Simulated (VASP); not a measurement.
# C₂H₄O: convergence, molecular dynamics at constant energy

C₂H₄O, molecule in box, 7 atoms in the cell. PBE, molecular dynamics; PAW potentials C, O, H (PBE set). VASP 6.6.1.

Wanted: spread of the conserved energy within 1 meV/atom.

Ensemble: NVE; Temperature set (K): 600; Hydrogen mass (amu): natural.

POSCAR:
```
H4C2O
1.0
   12.0000000000      0.0000000000      0.0000000000
    0.0000000000     11.0000000000      0.0000000000
    0.0000000000      0.0000000000     12.0000000000
C O H
2 1 4
Direct
    0.4433000000      0.4590318200      0.4765416700
    0.5478416700      0.4987681800      0.5266000000
    0.4653500000      0.5838954500      0.4946583300
    0.4420750000      0.4306863600      0.3897750000
    0.3788083300      0.4199227300      0.5290916700
    0.5600916700      0.4888227300      0.6158916700
    0.6233583300      0.4995863600      0.4765750000
```

## Time step (fs)

| Time step (fs) | Spread of the conserved energy (meV/atom) | Time (s) |
|---|---|---|
| 3 | no result | 44 |
| 2 | 9.0 | 47 |
| 1.5 | 4.2 | 52 |
| 1 | 1.6 | 61 |
| 0.75 | 0.8 | 73 |
| 0.5 | 0.4 | 106 |
| 0.25 (reference) | 0.1 | 157 |

Chosen: 0.75, the loosest value from which every tighter one stays within the tolerance.

## All choices together

| Input | Spread of the conserved energy (meV/atom) | Time (s) |
|---|---|---|
| chosen settings | 0.8 | 73 |
| reference settings throughout | 0.1 | 157 |

The tolerance is met.

## The input

INCAR:
```
SYSTEM = H4C2O
  GGA = PE
  PREC = Normal
  ENCUT = 400
  EDIFF = 1E-6
  NELMIN = 4
  NELM = 60
  ALGO = Normal
  LREAL = Auto
  LASPH = .TRUE.
  ISMEAR = 0
  SIGMA = 0.05
  ISYM = 0
  LWAVE = .FALSE.
  LCHARG = .FALSE.
  IBRION = 0
  NSW = 53
  POTIM = 0.75
  TEBEG = 600
  MDALGO = 1
  ANDERSEN_PROB = 0.0
  ISIF = 0
  RANDOM_SEED = 861177 0 0
  NCORE = 4
```

KPOINTS:
```
k-points
0
Gamma
  1 1 1
```

Commands:
```
cat potpaw_PBE.64/C/POTCAR potpaw_PBE.64/O/POTCAR potpaw_PBE.64/H/POTCAR > POTCAR
mpirun -np 4 vasp_gam > vasp.out
```

Limits: 40 fs of 7 atoms are too short for converged averages.

The chosen input took VASP 6.6.1 73 s on 4 cores (AMD EPYC 9R45 (Zen 5)), a shared host.

## An input that fails: time step far too long

It runs to its end, but gives no usable result.

Changed tags against the starting input:
```
- NSW = 80
- POTIM = 0.5
+ NSW = 20
+ POTIM = 5
```
